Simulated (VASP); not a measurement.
A cell of NiSb (NiAs type) near equilibrium:

```
NiSb
1.0
    1.98564    -3.43924     0.00000
    1.98564     3.43924     0.00000
    0.00000     0.00000     5.16129
Ni Sb
2 2
Cartesian
  0.00000   0.00000   2.58064
  0.00000   0.00000   0.00000
  1.98564   1.14641   1.29032
  1.98564  -1.14641   3.87097
```

Calculation: PBE GGA, VASP's PBE PAW potentials (set 64) (plane waves; VASP).

| run | ΔE (meV/atom) | σxx | σyy | σzz | largest shear component, with its sign (GPa) | largest force (eV/Å) |
|---|---|---|---|---|---|---|
| as it is | 0.0 | 0.12 | 0.12 | 0.22 | 0.00 | 0.000 |
| after one change | 42.9 | 1.15 | 1.15 | 2.68 | 0.00 | 1.743 |
Stress is in GPa, positive when the cell is compressed.

Problem. Which change was made?
A) uniaxial strain of -3.0 % along z
B) atom 1 (Ni) moved by -0.200 Å along z
C) atom 4 (Sb) moved by -0.200 Å along z
D) atom 4 (Sb) moved by 0.100 Å along y

Solution. B, atom 1 (Ni) moved by -0.200 Å along z

The compound is NiSb in the NiAs type structure. The run is not spin-polarised, so no magnetic state was tried.
